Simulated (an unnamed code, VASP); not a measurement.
# Si2P4W (WSi2P4 monolayer): VASP beside the unnamed code

Aim: how closely do two programs agree when they are given the same cell, functional and k mesh? The cell is taken from a series of runs on this material, whose earlier steps may have relaxed, scaled, displaced or heated it; both programs get it as it stands.

Main program and level: unnamed code; plane waves, with VASP 6.6.1 beside it; PBE with D3(BJ).

## (1) Starting point

The cell holds 7 atoms: 4 P, 2 Si and 1 W. Cell: a = 3.420 Å, b = 3.420 Å, c = 27.429 Å, α = 90.0°, β = 90.0°, γ = 120.0°. Vacuum lies along c.

## (2) the unnamed code: single point, PBE with D3(BJ)

The unnamed code runs on its PAW soft_1 files.

A single point takes one fixed geometry, so differences don't come from the geometry; what else differs is listed under the comparison.

Input file input.yaml:

```yaml
crystal:
  lattice:
    - [3.420292851, 0.0, 0.0]
    - [-1.7101464255, 2.9620604973, 0.0]
    - [0.0, 0.0, 27.4287247646]
  atoms:
    - { symbol: P, position: [0.0, 0.0, 0.3281231657] }
    - { symbol: Si, position: [0.3333333333, 0.6666666667, 0.3660885128] }
    - { symbol: P, position: [0.3333333333, 0.6666666667, 0.4476551091] }
    - { symbol: W, position: [0.0, 0.0, 0.5] }
    - { symbol: P, position: [0.3333333333, 0.6666666667, 0.5523448909] }
    - { symbol: Si, position: [0.3333333333, 0.6666666667, 0.6339114872] }
    - { symbol: P, position: [0.0, 0.0, 0.6718768343] }
kpoints:
  mp_grid: { grid: [18, 18, 1] }
  band_path:
    path: [[0, 0, 0], [0.5, 0, 0], [0.33333333, 0.33333333, 0], [0, 0, 0]]
    npoints: 16
hamiltonian:
  xc: pbe
  dispersion: d3bj
  pseudopotentials: { kind: paw, paw: { folder: soft_1 } }
scf:
  occupations: { method: fermi_dirac, width: 0.02585 }
  convergence: { dr2_threshold: 1.0e-10 }
efield:
  axis: 3
  dipole_correction: true
  ramp_position: 0.97
  ramp_width: 0.06
  amplitude: 0
output:
  dos: { projected: true, e_range: [-6, 5] }
  write_potential: true
  write_density: true
  volumetric_format: npy
  elf: true
```

On the command line:

```sh
$ dft run input.yaml --threads 2 --pin off --max-ram 3072MiB --backend cpu --events-out ev --progress --plain --runs-dir out
```

Numbers of over 12 decimals in the logs are rounded to 6 here.

What it wrote:

```text
Engine: dft, aarch64-unknown-linux-gnu
Pseudopotentials: kind: paw
Pseudopotential: P, paw, valence charge 5, recommended cutoff 420 eV (normal), soft_1/P.paw
Pseudopotential: Si, paw, valence charge 4, recommended cutoff 420 eV (normal), soft_1/Si.paw
Pseudopotential: W, paw, valence charge 14, recommended cutoff 420 eV (normal), soft_1/W.paw
Functional definition: PBE
  parameter kappa = 0.804
  parameter beta = 0.066725
  exchange = pbe_x(kappa = kappa, mu = beta*pi^2/3)
  correlation = pbe_c(beta = beta)
Crystal: 7 atoms, lattice volume = 277.884 Å³
Basis set: ecut = 420 eV, 5395 PW (Γ)
Bands: 28, of which v1, the nominal top of the filled ones, is band 21 counted from 1 (20 counted from 0)
Symmetry: 6 space group operations
k-points: 37 of 324 (time reversal used)
Non-local potential: P, projectors of the file, l = 0: 2, l = 1: 2, l = 2: 1
Non-local potential: Si, projectors of the file, l = 0: 2, l = 1: 2, l = 2: 1
Non-local potential: W, projectors of the file, l = 0: 3, l = 1: 2, l = 2: 2, l = 3: 1
PAW form: soft (Blöchl's): semilocal exchange-correlation on the pseudo side does not see the compensation charge
PAW one-centre angular grid: P, 110 points (default); XC on 64 Gauss nodes
PAW one-centre angular grid: Si, 110 points (default); XC on 64 Gauss nodes
PAW one-centre angular grid: W, 590 points (default); XC on 64 Gauss nodes
Initial density: superposition of atomic densities (neutral atoms: chi_scale 0, normalization atom)
Initial wavefunctions: pseudopotential atomic-orbital guess
Functional: x = pbe(κ = 0.804, μ = 0.219515), c = pbe(β = 0.066725)
SCF iter   1: F=—  HF=-14685.669051 eV  |F-HF|=—  |Δ(HF+E_count)|=         —  Δρ=3.32e-2  dr2=3.74e0  ethr=3.10e-3  p=0.000 e·Å  D=3.95e-14 V/Å  ΔV_dip=-0.00 eV  dr2_dipole=5.07e-8  V_vac-E_F(+/−)=6.55/6.55 eV  ⟨swp⟩=12.0  Hψ=7710  notcnv=0
efield: sawtooth ramp at fractional position 0.9700 (set: `efield.ramp_position`, or a place that a band, a saddle search or an elastic batch's reference lends), width 0.0600; the density the first Hamiltonian is built on has a dipole p = 0.000 e·Å; the dipole correction subtracts the counter field D = 3.95e-14 V/Å, which shifts the + side's vacuum level by -0.00 eV against the − side's; the planar-averaged density in the ramp window peaks in size at 4.1e-7 e/Å³
preconditioner: auto → none  [insulator: Δε(μ)=0.772 eV  Ē_g=8.426 eV  σ=0.026 eV  W_gap=1.00  n_scr=16 (ndim 8)  ℏωp=13.0 eV  f_vac=0.512  D(μ)=0.00/eV (n_scr^D=0)  ε∞_Penn≈3.4]
SCF iter   2: F=—  HF=-14685.364855 eV  |F-HF|=—  |Δ(HF+E_count)|=   3.04e-1  Δρ=1.80e-2  dr2=7.45e0  ethr=3.10e-3  p=0.000 e·Å  D=1.29e-4 V/Å  ΔV_dip=-0.00 eV  dr2_dipole=1.14e-5  V_vac-E_F(+/−)=3.53/3.53 eV  ⟨swp⟩=4.5  Hψ=2435  notcnv=0  defer=70
preconditioner: auto → LDOS  [metal: Δε(μ)=0.042 eV  Ē_g=8.199 eV  σ=0.026 eV  W_gap=0.34  n_scr=16 (ndim 8)  ℏωp=13.0 eV  f_vac=0.518  D(μ)=1.09/eV (n_scr^D=6)  β→1.0]
SCF iter   3: F=—  HF=-14684.707945 eV  |F-HF|=—  |Δ(HF+E_count)|=   6.57e-1  Δρ=7.65e-3  dr2=2.45e-1  ethr=3.10e-3  p=0.001 e·Å  D=4.19e-4 V/Å  ΔV_dip=-0.01 eV  dr2_dipole=2.30e-5  V_vac-E_F(+/−)=5.15/5.16 eV  ⟨swp⟩=3.7  Hψ=1878  notcnv=0  defer=60
SCF iter   4: F=—  HF=-14684.725973 eV  |F-HF|=—  |Δ(HF+E_count)|=   1.80e-2  Δρ=5.52e-3  dr2=3.06e-1  ethr=5.83e-4  p=-0.005 e·Å  D=-2.95e-3 V/Å  ΔV_dip=0.08 eV  dr2_dipole=8.86e-4  V_vac-E_F(+/−)=4.45/4.37 eV  ⟨swp⟩=4.5  Hψ=2799  notcnv=0  defer=65
SCF iter   5: F=—  HF=-14684.666512 eV  |F-HF|=—  |Δ(HF+E_count)|=   5.95e-2  Δρ=2.00e-3  dr2=2.91e-2  ethr=5.83e-4  p=0.008 e·Å  D=4.93e-3 V/Å  ΔV_dip=-0.14 eV  dr2_dipole=2.98e-3  V_vac-E_F(+/−)=4.70/4.84 eV  ⟨swp⟩=3.2  Hψ=1797  notcnv=0  defer=65
SCF iter   6: F=—  HF=-14684.662613 eV  |F-HF|=—  |Δ(HF+E_count)|=   3.90e-3  Δρ=6.69e-4  dr2=1.07e-2  ethr=6.93e-5  p=-0.009 e·Å  D=-6.15e-3 V/Å  ΔV_dip=0.17 eV  dr2_dipole=5.29e-3  V_vac-E_F(+/−)=4.85/4.68 eV  ⟨swp⟩=3.9  Hψ=1966  notcnv=0  defer=65
SCF iter   7: F=—  HF=-14684.662337 eV  |F-HF|=—  |Δ(HF+E_count)|=   2.76e-4  Δρ=5.75e-4  dr2=5.24e-3  ethr=2.55e-5  p=0.005 e·Å  D=3.00e-3 V/Å  ΔV_dip=-0.08 eV  dr2_dipole=1.45e-3  V_vac-E_F(+/−)=4.73/4.81 eV  ⟨swp⟩=3.1  Hψ=1536  notcnv=0  defer=65
SCF iter   8: F=—  HF=-14684.661921 eV  |F-HF|=—  |Δ(HF+E_count)|=   4.16e-4  Δρ=3.25e-4  dr2=1.10e-3  ethr=1.25e-5  p=0.002 e·Å  D=1.47e-3 V/Å  ΔV_dip=-0.04 eV  dr2_dipole=3.15e-4  V_vac-E_F(+/−)=4.76/4.80 eV  ⟨swp⟩=1.6  Hψ=1161  notcnv=0  defer=65
SCF iter   9: F=—  HF=-14684.661939 eV  |F-HF|=—  |Δ(HF+E_count)|=   1.73e-5  Δρ=1.09e-4  dr2=1.61e-4  ethr=2.62e-6  p=-0.000 e·Å  D=-6.50e-5 V/Å  ΔV_dip=0.00 eV  dr2_dipole=4.21e-6  V_vac-E_F(+/−)=4.78/4.78 eV  ⟨swp⟩=2.1  Hψ=1372  notcnv=0  defer=65
SCF iter  10: F=—  HF=-14684.661944 eV  |F-HF|=—  |Δ(HF+E_count)|=   5.01e-6  Δρ=4.80e-5  dr2=1.25e-5  ethr=3.83e-7  p=0.000 e·Å  D=1.16e-4 V/Å  ΔV_dip=-0.00 eV  dr2_dipole=5.55e-7  V_vac-E_F(+/−)=4.78/4.78 eV  ⟨swp⟩=2.0  Hψ=1424  notcnv=0  defer=65
SCF iter  11: F=—  HF=-14684.661947 eV  |F-HF|=—  |Δ(HF+E_count)|=   3.40e-6  Δρ=1.93e-5  dr2=2.96e-6  ethr=2.98e-8  p=0.000 e·Å  D=2.06e-5 V/Å  ΔV_dip=-0.00 eV  dr2_dipole=4.77e-8  V_vac-E_F(+/−)=4.78/4.78 eV  ⟨swp⟩=2.2  Hψ=1590  notcnv=0  defer=65
SCF iter  12: F=—  HF=-14684.661950 eV  |F-HF|=—  |Δ(HF+E_count)|=   2.44e-6  Δρ=7.59e-6  dr2=8.00e-7  ethr=7.05e-9  p=0.000 e·Å  D=2.51e-6 V/Å  ΔV_dip=-0.00 eV  dr2_dipole=6.06e-9  V_vac-E_F(+/−)=4.78/4.78 eV  ⟨swp⟩=2.4  Hψ=1574  notcnv=0  defer=65
SCF iter  13: F=—  HF=-14684.661950 eV  |F-HF|=—  |Δ(HF+E_count)|=   1.04e-8  Δρ=3.70e-6  dr2=1.02e-7  ethr=1.90e-9  p=0.000 e·Å  D=5.42e-6 V/Å  ΔV_dip=-0.00 eV  dr2_dipole=1.71e-9  V_vac-E_F(+/−)=4.78/4.78 eV  ⟨swp⟩=2.1  Hψ=1362  notcnv=0  defer=65
SCF iter  14: F=—  HF=-14684.661950 eV  |F-HF|=—  |Δ(HF+E_count)|=   1.39e-8  Δρ=1.90e-6  dr2=1.80e-8  ethr=2.43e-10  p=-0.000 e·Å  D=-3.94e-8 V/Å  ΔV_dip=0.00 eV  dr2_dipole=1.53e-10  V_vac-E_F(+/−)=4.78/4.78 eV  ⟨swp⟩=2.3  Hψ=1483  notcnv=0  defer=65
SCF iter  15: F=—  HF=-14684.661950 eV  |F-HF|=—  |Δ(HF+E_count)|=   1.14e-8  Δρ=4.92e-7  dr2=7.19e-10  ethr=4.28e-11  p=0.000 e·Å  D=1.26e-6 V/Å  ΔV_dip=-0.00 eV  dr2_dipole=1.91e-10  V_vac-E_F(+/−)=4.78/4.78 eV  ⟨swp⟩=2.1  Hψ=1533  notcnv=0  defer=65
SCF iter  16: F=—  HF=-14684.661950 eV  |F-HF|=—  |Δ(HF+E_count)|=   1.84e-9  Δρ=1.74e-7  dr2=3.02e-10  ethr=1.71e-12  p=-0.000 e·Å  D=-9.26e-7 V/Å  ΔV_dip=0.00 eV  dr2_dipole=1.25e-10  V_vac-E_F(+/−)=4.78/4.78 eV  ⟨swp⟩=2.2  Hψ=1657  notcnv=0  defer=65
SCF iter  17: F=-14684.661950 eV  HF=-14684.661950 eV  |F-HF|=4.73e-11  |Δ(HF+E_count)|=  2.51e-10  Δρ=7.18e-8  dr2=1.79e-11  ethr=1.00e-12  p=-0.000 e·Å  D=-1.40e-7 V/Å  ΔV_dip=0.00 eV  dr2_dipole=2.05e-12  V_vac-E_F(+/−)=4.78/4.78 eV  ⟨swp⟩=11.6  Hψ=4219  notcnv=0
SCF 1 converged in 17 iterations: F = -14684.661950 eV  dr2 = 1.79e-11
  greatest PAW one-centre occupation: 0.999 electrons in one spin orbital (limit 2), on the W atom at site 3 (counted from 0), in its partial waves of l = 0
NSCF: frozen V_eff on 49 k-points
efield: sawtooth ramp at fractional position 0.9700 (kept from the solve that this one continues, or follows in the run), width 0.0600; the density the first Hamiltonian is built on has a dipole p = -0.000 e·Å; the dipole correction subtracts the counter field D = -1.40e-7 V/Å, which shifts the + side's vacuum level by +0.00 eV against the − side's; the planar-averaged density in the ramp window peaks in size at 4.3e-7 e/Å³
WARN: The output density's exchange-correlation potential varies sharply where the density is thin. Do not read a vacuum level from v_tot or v_xc, or from such a field of the output density. On a cell that repeats whose density bears no net charge and no dipole along the vacuum's axis use v_es (v_loc + v_h of the components); under efield.dipole_correction with no amplitude use v_es + v_field, which holds any externa [...]
SCF converged after 17 iterations
Free energy (F): -14684.661950 eV
Harris-Foulkes:  -14684.661950 eV  (|F-HF|=4.73e-11)
Internal energy: -14684.661950 eV  (E = F + TS)
E sigma→0 (E₀):  -14684.661950 eV
Fermi energy:    1.702258 eV
Dipole field:    D = 0.000001 V/Å  (p = 0.000002 e·Å, saw-weighted, corrected)
Work function:   Φ+ = 4.7765 eV   Φ− = 4.7765 eV
Levels:          The Fermi level and band energies are counted from a zero that moves with the ramp; work functions are not
--- Per-component energies (eV) ---
  E_band       = -506.111693
  E_kinetic    = 784.819648
  E_local      = -30389.115957  (includes V_loc(G=0)·N_el)
  E_nonlocal   = 149.734314
  E_hartree    = 14859.279692
  E_xc         = -674.600777
  E_vxc        = -574.080298  (∫ρ·V_xc dr)
  E_paw        = -11833.668890  (= ΣΔE_a)
  E_vpaw       = -196.028990  (= ΣTr[D̂ρ^β])
  E_aug_tail   = 0.000227  (compensation charges beyond the density's cutoff)
  E_efield     = 0.000000  (sawtooth field / dipole correction)
  E_vefield    = 0.000000  (∫n·V_field dr)
  E_ewald      = 12421.408098
  E_disp       = -2.518305  (pairwise vdW)
  E_smearing   = -0.000000  (= −TS)
  E_closure    = -0.000000  (closes the sum)
  Σ components = -14684.661950   (vs F -14684.661950, Δ=0.00e0)
--- Band table (eV; the first three rows and the last of 37) ---
  k-point 0: bands = [... 17 lower, 0.4007, 0.4823, 0.4823, 0.8937, 3.9701, 3.9701, 4.2351, 4.2351, ... 3 higher]
  k-point 1: bands = [... 17 lower, 0.3032, 0.3046, 0.3939, 0.9148, 3.8660, 4.0720, 4.0776, 4.2744, ... 3 higher]
  k-point 2: bands = [... 17 lower, 0.0597, 0.1676, 0.2081, 0.8773, 3.6351, 3.7171, 4.2903, 4.3265, ... 3 higher]
  k-point 36: bands = [... 17 lower, -1.7073, -0.5322, 0.1937, 1.2345, 2.1710, 2.7259, 2.8924, 3.6552, ... 3 higher]
```

The job ended after 28 s (2 threads of Arm Neoverse V2, shared host; peak memory 0.64 GiB).

## (3) VASP: single point, PBE with D3(BJ)

The same cell, functional, mesh and smearing now go to VASP, with its own data sets.

Lines of VASP's logs that name or quote its potential files are left out.

Input file INCAR:

```
SYSTEM = Si2P4W
PREC = Accurate
ENCUT = 520
EDIFF = 1E-06
NELM = 120
ISMEAR = -1
SIGMA = 0.02585
LREAL = .FALSE.
ALGO = Normal
GGA = PE
IVDW = 12
NBANDS = 24
LASPH = .TRUE.
LORBIT = 11
LWAVE = .FALSE.
LCHARG = .FALSE.
ISIF = 2
LDIPOL = .TRUE.
IDIPOL = 3
DIPOL = 0.5 0.5 0.5
LVHAR = .TRUE.
GGA_COMPAT = .FALSE.
EFERMI = MIDGAP
NELMDL = -8
KPAR = 2
```

Input file POSCAR:

```
Si2P4W
1.0
    3.4202928510      0.0000000000      0.0000000000
   -1.7101464255      2.9620604973      0.0000000000
    0.0000000000      0.0000000000     27.4287247646
P Si W
4 2 1
Direct
    0.0000000000      0.0000000000      0.3281231657
    0.3333333333      0.6666666667      0.4476551091
    0.3333333333      0.6666666667      0.5523448909
    0.0000000000      0.0000000000      0.6718768343
    0.3333333333      0.6666666667      0.3660885128
    0.3333333333      0.6666666667      0.6339114872
    0.0000000000      0.0000000000      0.5000000000
```

Input file KPOINTS:

```
Automatic mesh
0
Gamma
18 18 1
0 0 0
```

PAW data sets: P, Si and W (PBE family, release 64).

On the command line:

```sh
$ mpirun -np 2 vasp_std
```

What it wrote:

```text
[banner, memory and clock lines left out]
running    2 mpi-ranks, on    1 nodes
 distrk:  each k-point on    1 cores,    2 groups
 distr:  one band on    1 cores,    1 groups

 POSCAR found type information on POSCAR P SiW
 POSCAR found :  3 types and       7 ions
 LDA part: xc-table for (Slater+PW92), standard interpolation
 POSCAR, INCAR and KPOINTS ok, starting setup
 FFT: planning ... GRIDC
 FFT: planning ... GRID_SOFT
 FFT: planning ... GRID
 WAVECAR not read
 entering main loop
       N       E                     dE             d eps       ncg     rms          rms(c)
DAV:   1     0.196399037072E+03    0.19640E+03   -0.12328E+04  1776   0.109E+03
DAV:   2    -0.297909121865E+02   -0.22619E+03   -0.21781E+03  2632   0.209E+02
DAV:   3    -0.484613539059E+02   -0.18670E+02   -0.18493E+02  2264   0.635E+01
DAV:   4    -0.490486220762E+02   -0.58727E+00   -0.58548E+00  2760   0.130E+01
DAV:   5    -0.490616889893E+02   -0.13067E-01   -0.13062E-01  2568   0.174E+00
DAV:   6    -0.490620078931E+02   -0.31890E-03   -0.31887E-03  2816   0.259E-01
DAV:   7    -0.490620137998E+02   -0.59067E-05   -0.59065E-05  2608   0.333E-02
DAV:   8    -0.490620140180E+02   -0.21828E-06   -0.21821E-06  2096   0.536E-03    0.261E+01
DAV:   9    -0.475662765159E+02    0.14957E+01   -0.55107E+00  2592   0.102E+01    0.106E+01
DAV:  10    -0.473173944865E+02    0.24888E+00   -0.18166E+00  2544   0.795E+00    0.608E+00
DAV:  11    -0.472310258012E+02    0.86369E-01   -0.41828E-01  2496   0.402E+00    0.533E-01
DAV:  12    -0.472312886264E+02   -0.26283E-03   -0.45138E-02  2296   0.121E+00    0.382E-01
DAV:  13    -0.472302670579E+02    0.10216E-02   -0.45702E-03  2680   0.359E-01    0.258E-01
DAV:  14    -0.472300484794E+02    0.21858E-03   -0.97614E-04  2352   0.161E-01    0.131E-01
[...]
DAV:  18    -0.472300627720E+02   -0.10825E-03   -0.62659E-05  2256   0.322E-02    0.101E-02
DAV:  19    -0.472301341277E+02   -0.71356E-04   -0.15934E-05  2344   0.156E-02    0.147E-02
DAV:  20    -0.472302229073E+02   -0.88780E-04   -0.73882E-06  2072   0.971E-03    0.928E-03
DAV:  21    -0.472302676204E+02   -0.44713E-04   -0.42971E-06  2056   0.744E-03    0.684E-03
DAV:  22    -0.472302761769E+02   -0.85565E-05   -0.37226E-07  1744   0.265E-03    0.327E-03
DAV:  23    -0.472302925212E+02   -0.16344E-04   -0.11534E-06  1632   0.426E-03    0.385E-03
DAV:  24    -0.472302938408E+02   -0.13196E-05   -0.25901E-07  1616   0.239E-03    0.242E-03
DAV:  25    -0.472302945727E+02   -0.73191E-06   -0.41461E-08  1368   0.103E-03
   1 F= -.49748311E+02 E0= -.49748311E+02  d E =-.169685E-09
```

[end of part 1 of 2]

[Lines on the potential files, build, host, timing and source positions are cut from VASP's logs without a mark.]

[Logs are printed without paths, hosts, clocks, repeated set-up lines and the standing remarks that a program may print on its own settings, such as how far it seeks lower states.]

[Hosts, paths, dates, database ids (printed as entryN), source tags and the programs' standing remarks are cut or masked in the printed files.]

[VASP runs that did not converge can be left out without a line of their own.]
